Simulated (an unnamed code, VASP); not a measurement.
# Cross-check of Te2Pt between VASP and the unnamed code

One calculation is typed for both programs; each brings its own data sets. How far apart do they land? Of the first pair: The structure shown is the start of the unnamed-code relaxation below; VASP solves that cell, so the two are compared at the walk's first step.

Method: plane waves, with VASP 6.6.1 beside it; PBE, in the unnamed code.

### Step 1. The starting structure

The cell holds 3 atoms: 1 Pt and 2 Te. Cell: a = 4.139 Å, b = 4.139 Å, c = 33.900 Å, α = 90.0°, β = 90.0°, γ = 120.0°. Vacuum lies along c.

### Step 2. The unnamed code: relaxation, PBE

The unnamed code runs on its PAW soft_1 files.

The two programs are compared at the cell with which this relaxation starts, whose forces are those of its first step.

input.yaml reads:

```yaml
crystal:
  lattice:
    - [4.13854172, 0.0, 0.0]
    - [-2.06927086, 3.5840822641, 0.0]
    - [0.0, 0.0, 33.9]
  atoms:
    - { symbol: Pt, position: [0.0, 0.0, 0.5] }
    - { symbol: Te, position: [0.3333333333, 0.6666666667, 0.5496061027] }
    - { symbol: Te, position: [0.6666666667, 0.3333333333, 0.4503938973] }
  periodic: [true, true, false]
kpoints:
  mp_grid: { grid: [6, 6, 1] }
hamiltonian:
  xc: pbe
  pseudopotentials: { kind: paw, paw: { folder: soft_1 } }
scf:
  occupations: { method: fermi_dirac, width: 0.02 }
relax:
  f_tol: 0.01
  max_steps: 100
  cell: {}
```

Started as:

```sh
dft run input.yaml --threads 4 --pin off --max-ram 17510MiB --backend cpu --events-out ev --progress --plain --runs-dir out
```

Numbers of over 12 decimals in the logs are rounded to 6 here.

Output:

```text
Engine: dft, aarch64-unknown-linux-gnu
Pseudopotentials: kind: paw
Pseudopotential: Pt, paw, valence charge 18, recommended cutoff 420 eV (normal), soft_1/Pt.paw
Pseudopotential: Te, paw, valence charge 16, recommended cutoff 420 eV (normal), soft_1/Te.paw
Functional definition: PBE
  parameter kappa = 0.804
  parameter beta = 0.066725
  exchange = pbe_x(kappa = kappa, mu = beta*pi^2/3)
  correlation = pbe_c(beta = beta)
Crystal: 3 atoms, lattice volume = 502.834 Å³
Basis set: ecut = 420 eV, 9689 PW (Γ), exchange–correlation on 60×60×480 points (8 copies of the dense FFT grid, shifted against one another)
Bands: 30, of which v1, the nominal top of the filled ones, is band 25 counted from 1 (24 counted from 0)
Symmetry: 12 space group operations
Space group: P-3m1 (ITA 164), of the structure as read, at distance tolerance 8.0e-5 Å
k-points: 7 of 36
Non-local potential: Pt, projectors of the file, l = 0: 3, l = 1: 2, l = 2: 2, l = 3: 1
Non-local potential: Te, projectors of the file, l = 0: 2, l = 1: 2, l = 2: 2, l = 3: 1
PAW form: soft (Blöchl's): semilocal exchange-correlation on the pseudo side does not see the compensation charge
PAW one-centre angular grid: Pt, 590 points (default); XC on 64 Gauss nodes
PAW one-centre angular grid: Te, 590 points (default); XC on 64 Gauss nodes
Initial density: superposition of atomic densities (neutral atoms: chi_scale 0, normalization atom)
Initial wavefunctions: pseudopotential atomic-orbital guess
Functional: x = pbe(κ = 0.804, μ = 0.219515), c = pbe(β = 0.066725)
SCF iter   1: F=—  HF=-26485.353355 eV  |F-HF|=—  |Δ(HF+E_count)|=         —  Δρ=2.29e-2  dr2=2.61e0  ethr=3.10e-3  ⟨swp⟩=15.4  Hψ=1390  notcnv=0
preconditioner: auto → Resta (q_TF=auto, 1.857 Å⁻¹)  ε∞=2.2  [insulator: Δε(μ)=0.747 eV  Ē_g=7.140 eV  σ=0.020 eV  W_gap=1.00  n_scr=62 (ndim 8)  ℏωp=7.8 eV  f_vac=0.777  D(μ)=0.00/eV (n_scr^D=0)  ε∞_Penn≈2.2  vacuum switching on, ρ_ref=3.7e-3 e/Å³]
SCF iter   2: F=—  HF=-26485.413561 eV  |F-HF|=—  |Δ(HF+E_count)|=   6.02e-2  Δρ=1.60e-2  dr2=3.44e0  ethr=3.10e-3  ⟨swp⟩=3.9  Hψ=560  notcnv=0  defer=2
preconditioner: auto → LDOS  [insulator: Δε(μ)=0.130 eV  Ē_g=7.518 eV  σ=0.020 eV  W_gap=0.89  n_scr=62 (ndim 8)  ℏωp=7.8 eV  f_vac=0.778  D(μ)=0.96/eV (n_scr^D=6)  ε∞_Penn≈2.1  β→1.0]
SCF iter   3: F=—  HF=-26484.884431 eV  |F-HF|=—  |Δ(HF+E_count)|=   5.29e-1  Δρ=3.59e-3  dr2=4.57e-2  ethr=3.10e-3  ⟨swp⟩=3.1  Hψ=363  notcnv=0  defer=1
SCF iter   4: F=—  HF=-26484.883778 eV  |F-HF|=—  |Δ(HF+E_count)|=   6.53e-4  Δρ=1.01e-3  dr2=8.32e-3  ethr=9.14e-5  ⟨swp⟩=5.1  Hψ=569  notcnv=0  defer=2
SCF iter   5: F=—  HF=-26484.882033 eV  |F-HF|=—  |Δ(HF+E_count)|=   1.75e-3  Δρ=2.71e-4  dr2=5.90e-4  ethr=1.66e-5  ⟨swp⟩=4.1  Hψ=477  notcnv=0  defer=2
SCF iter   6: F=—  HF=-26484.882270 eV  |F-HF|=—  |Δ(HF+E_count)|=   2.37e-4  Δρ=5.61e-5  dr2=2.72e-5  ethr=1.18e-6  ⟨swp⟩=3.3  Hψ=441  notcnv=0  defer=2
SCF iter   7: F=—  HF=-26484.882346 eV  |F-HF|=—  |Δ(HF+E_count)|=   7.58e-5  Δρ=1.98e-5  dr2=1.82e-6  ethr=5.45e-8  ⟨swp⟩=3.3  Hψ=363  notcnv=0  defer=2
SCF iter   8: F=-26484.882347 eV  HF=-26484.882347 eV  |F-HF|=1.84e-7  |Δ(HF+E_count)|=   1.05e-6  Δρ=2.64e-6  dr2=2.99e-8  ethr=2.00e-10  ⟨swp⟩=5.0  Hψ=1194  notcnv=0
SCF 1 converged in 8 iterations: F = -26484.882347 eV  dr2 = 2.99e-8
  greatest PAW one-centre occupation: 1.000 electrons in one spin orbital (limit 2), on the Pt atom at site 0 (counted from 0), in its partial waves of l = 0
relax step   1: F+E_penalty+E_count = -26484.88234675 eV  Δ(F+E_penalty+E_count) = +0.000e0 eV  max|allowed force component| = 2.394e0 eV/Å  Δτ_max = 0.0000 Å  P = -6.483 N/m  Ω = 502.834 Å³  fix = [c, alpha, beta]  reactions: c -0.000 N/m  (8 SCF iters, dr2 threshold 1.00e-7 eV, accepted)
[...]
relax step   4: F+E_penalty+E_count = -26485.89226096 eV  Δ(F+E_penalty+E_count) = -8.699e-2 eV  max|allowed force component| = 1.388e-1 eV/Å  Δτ_max = 0.0880 Å  P = -0.698 N/m  Ω = 480.248 Å³  energy of the carried Pulay correction = +7.571e-4 eV  fix = [c, alpha, beta]  reactions: c -0.000 N/m  (7 SCF iters, dr2 threshold 3.00e-7 eV, accepted)
[...]
relax step   5: F+E_penalty+E_count = -26485.89564388 eV  Δ(F+E_penalty+E_count) = -3.383e-3 eV  max|allowed force component| = 1.043e-2 eV/Å  Δτ_max = 0.0059 Å  P = -0.136 N/m  Ω = 477.157 Å³  energy of the carried Pulay correction = +8.635e-4 eV  fix = [c, alpha, beta]  reactions: c -0.000 N/m  (5 SCF iters, dr2 threshold 3.00e-7 eV, accepted)
[...]
relax step   6: F+E_penalty+E_count = -26485.89582363 eV  Δ(F+E_penalty+E_count) = -1.797e-4 eV  max|allowed force component| = 4.174e-3 eV/Å  Δτ_max = 0.0011 Å  P = -0.005 N/m  Ω = 476.027 Å³  energy of the carried Pulay correction = +9.025e-4 eV  fix = [c, alpha, beta]  reactions: c -0.000 N/m  (5 SCF iters, dr2 threshold 2.60e-8 eV, accepted)
[...]
relax step   7: F+E_penalty+E_count = -26485.89463935 eV  Δ(F+E_penalty+E_count) = +1.184e-3 eV  max|allowed force component| = 4.520e-3 eV/Å  Δτ_max = 0.0000 Å  P = +0.001 N/m  Ω = 476.027 Å³  fix = [c, alpha, beta]  reactions: c +0.000 N/m  stress off target by 1.14e-3 N/m on what of the cell is left free  SCF on the basis re-selected at this cell (its energy is not comparable with the rows above)  (7 SCF iters)
basis re-selected at this cell: Δ(F+E_penalty+E_count) = +1.184e-3 eV, ΔP = +0.006 N/m vs the last step (what re-selecting the basis moved, of the pressure what is left beyond the Pulay correction that the steps carried, after the strain that the cell walked since its last selection, with what the two solves' SCF thresholds leave and, on support functions, any second-order correction that the steps lacked; it is no measure of the basis error at this ecutwfc). The dense FFT grid was sized anew with the basis: this SCF ran on 27×27×240 points, the steps before it on 30×30×240, so part of this shift can come from that change (see relax.cell in the input reference). [rest of the remark cut]
SCF converged after 7 iterations
Free energy (F): -26485.894639 eV
Harris-Foulkes:  -26485.894639 eV  (|F-HF|=2.55e-11)
Internal energy: -26485.894639 eV  (E = F + TS)
E sigma→0 (E₀):  -26485.894639 eV
Fermi energy:    -4.308916 eV
--- Per-component energies (eV) ---
  E_band       = -1594.214648
  E_kinetic    = 940.073580
  E_local      = -119190.797036  (includes V_loc(G=0)·N_el)
  E_nonlocal   = 334.209261
  E_hartree    = 58952.984042
  E_xc         = -476.773909
  E_vxc        = -474.511349  (∫ρ·V_xc dr)
  E_paw        = -18826.064257  (= ΣΔE_a)
  E_vpaw       = -1109.158358  (= ΣTr[D̂ρ^β])
  E_aug_tail   = 0.001249  (compensation charges beyond the density's cutoff)
  E_ewald      = 51780.472431
  E_smearing   = -0.000000  (= −TS)
  E_closure    = -0.000000  (closes the sum)
  Σ components = -26485.894639   (vs F -26485.894639, Δ=0.00e0)
--- Forces (eV/Å), atoms counted from 1 ---
  atom   1  Pt    -0.00000000     0.00000000     0.00000000
  atom   2  Te     0.00000000     0.00000000     0.00451973
  atom   3  Te    -0.00000000     0.00000000    -0.00451973
  max |Σ_I F_I| component: 1.05e-30 eV/Å
--- 2D stress c σ (N/m, compression-positive) ---
        0.001139      -0.000000       0.000000
       -0.000000       0.001139       0.000000
        0.000000       0.000000       0.000000
  P = ½ c Tr σ = 0.0011 N/m
--- Relaxed structure (6 steps of the walk, 6 accepted, 1 SCFs on fresh bases) ---
  F+E_penalty+E_count = -26485.89463935 eV   max|allowed force component| = 4.520e-3 eV/Å   (the final SCF, on the basis selected at the relaxed cell)
  cell:  # Å, volume = 476.0271 Å³
    - [4.026713, 0, 0]
    - [-2.013356, 3.487236, 0]
    - [0, 0, 33.9]
  atoms:
    - { symbol: Pt, position: [0, 0, 0.500000] }
    - { symbol: Te, position: [0.333333, 0.666667, 0.540911] }
    - { symbol: Te, position: [0.666667, 0.333333, 0.459089] }
```

Elapsed: 12 s, on 4 threads of Arm Neoverse V1, shared host; peak memory 0.79 GiB.

### Step 3. VASP: single point, PBE, start cell, pair 1

The same cell, functional, mesh and smearing now go to VASP, with its own data sets.

Lines of VASP's logs that name or quote its potential files are left out.

INCAR reads:

```
SYSTEM = Te2Pt
PREC = Accurate
ENCUT = 400
EDIFF = 1E-06
NELM = 120
ISMEAR = -1
SIGMA = 0.02
LREAL = .FALSE.
ALGO = Normal
GGA = PE
NBANDS = 17
LASPH = .TRUE.
LORBIT = 11
LWAVE = .FALSE.
LCHARG = .FALSE.
ISIF = 2
LDIPOL = .TRUE.
IDIPOL = 3
DIPOL = 0.5 0.5 0.5
LVHAR = .TRUE.
GGA_COMPAT = .FALSE.
EFERMI = MIDGAP
NELMDL = -8
```

POSCAR reads:

```
Te2Pt
1.0
    4.1385420000      0.0000000000      0.0000000000
   -2.0692710000      3.5840820000      0.0000000000
    0.0000000000      0.0000000000     33.9000000000
Pt Te
1 2
Direct
    0.0000000000      0.0000000000      0.5000000000
    0.3333333333      0.6666666667      0.5496061062
    0.6666666667      0.3333333333      0.4503938938
```

KPOINTS reads:

```
Automatic mesh
0
Gamma
6 6 1
0 0 0
```

PAW data sets: Pt and Te (PBE family, release 64).

Started as:

```sh
mpirun -np 1 vasp_std
```

Output:

```text
[banner, memory and clock lines left out]
running    1 mpi-ranks, on    1 nodes
 distrk:  each k-point on    1 cores,    1 groups
 distr:  one band on    1 cores,    1 groups

 POSCAR found type information on POSCAR PtTe
 POSCAR found :  2 types and       3 ions
 LDA part: xc-table for (Slater+PW92), standard interpolation
 POSCAR, INCAR and KPOINTS ok, starting setup
 FFT: planning ... GRIDC
 FFT: planning ... GRID_SOFT
 FFT: planning ... GRID
 WAVECAR not read
 entering main loop
       N       E                     dE             d eps       ncg     rms          rms(c)
DAV:   1     0.148067640510E+03    0.14807E+03   -0.52911E+03   238   0.705E+02
DAV:   2     0.693753167248E+01   -0.14113E+03   -0.13540E+03   416   0.125E+02
DAV:   3    -0.125354277773E+02   -0.19473E+02   -0.19249E+02   307   0.603E+01
DAV:   4    -0.129354405206E+02   -0.40001E+00   -0.39920E+00   324   0.105E+01
DAV:   5    -0.129444764301E+02   -0.90359E-02   -0.90356E-02   347   0.153E+00
DAV:   6    -0.129445523010E+02   -0.75871E-04   -0.75871E-04   331   0.125E-01
DAV:   7    -0.129445553741E+02   -0.30731E-05   -0.30733E-05   347   0.216E-02
DAV:   8    -0.129445554082E+02   -0.34116E-07   -0.33618E-07   266   0.232E-03    0.800E+00
DAV:   9    -0.127090043552E+02    0.23555E+00   -0.27973E+00   244   0.140E+01    0.529E+00
DAV:  10    -0.124970152590E+02    0.21199E+00   -0.98041E-01   252   0.899E+00    0.250E+00
DAV:  11    -0.124563495510E+02    0.40666E-01   -0.11698E-01   312   0.256E+00    0.746E-01
DAV:  12    -0.124519852245E+02    0.43643E-02   -0.26854E-02   293   0.130E+00    0.359E-01
DAV:  13    -0.124515770373E+02    0.40819E-03   -0.34838E-03   311   0.326E-01    0.963E-02
DAV:  14    -0.124514838305E+02    0.93207E-04   -0.16397E-04   322   0.939E-02    0.865E-02
DAV:  15    -0.124514805797E+02    0.32508E-05   -0.48652E-05   302   0.415E-02    0.294E-02
DAV:  16    -0.124514837380E+02   -0.31583E-05   -0.56522E-05   305   0.329E-02    0.134E-02
DAV:  17    -0.124515784952E+02   -0.94757E-04   -0.22826E-05   277   0.244E-02    0.103E-02
DAV:  18    -0.124516692196E+02   -0.90724E-04   -0.21443E-05   260   0.207E-02    0.603E-03
DAV:  19    -0.124517299236E+02   -0.60704E-04   -0.75008E-06   302   0.829E-03    0.310E-03
DAV:  20    -0.124517544301E+02   -0.24506E-04   -0.78976E-07   241   0.562E-03    0.174E-03
DAV:  21    -0.124517834671E+02   -0.29037E-04   -0.73561E-07   219   0.244E-03    0.220E-03
DAV:  22    -0.124517867911E+02   -0.33240E-05   -0.15313E-07   256   0.164E-03    0.519E-04
DAV:  23    -0.124517934913E+02   -0.67002E-05   -0.13332E-07   221   0.122E-03    0.535E-04
DAV:  24    -0.124517939706E+02   -0.47935E-06   -0.84868E-09   257   0.466E-04
   1 F= -.12451794E+02 E0= -.12451791E+02  d E =-.655301E-05
```

(Part 1 of 2 ends here.)

[Lines on the potential files, build, host, timing and source positions are cut from VASP's logs without a mark.]

[Logs are printed without paths, hosts, clocks, repeated set-up lines and the standing remarks that a program may print on its own settings, such as how far it seeks lower states.]

[Hosts, paths, dates, database ids (printed as entryN), source tags and the programs' standing remarks are cut or masked in the printed files.]

[VASP runs that did not converge can be left out without a line of their own.]
